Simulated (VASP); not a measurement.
Task: What does LDA (Ceperley-Alder, Perdew-Zunger), VASP's LDA PAW potentials (set 64) (VASP 6.6.1) give for CoAs3 (sg204)?

Result: 
```
Quantity                                                                                               Result
----------------------------------  -------------------------------------------------------------------------
space group                                                                                        Im-3 (204)
cell                                a = 8.094 Å, b = 8.094 Å, c = 8.094 Å, α = 90.00°, β = 90.00°, γ = 90.00°
volume per atom                                                                                 16.57 Å³/atom
band gap (over mesh and band path)                                   none (metal, semimetal or under 0.01 eV)
cell moment                                                                                           0.00 μB
density                                                                                            7.11 g/cm³
```

The compound is CoAs3 in the sg204 structure. It was relaxed first from a generated guess of the cell, not a measured one, which changed the volume by +22 %. That change says nothing about LDA's error. Symmetry was kept, so distortions that lower it aren't found.
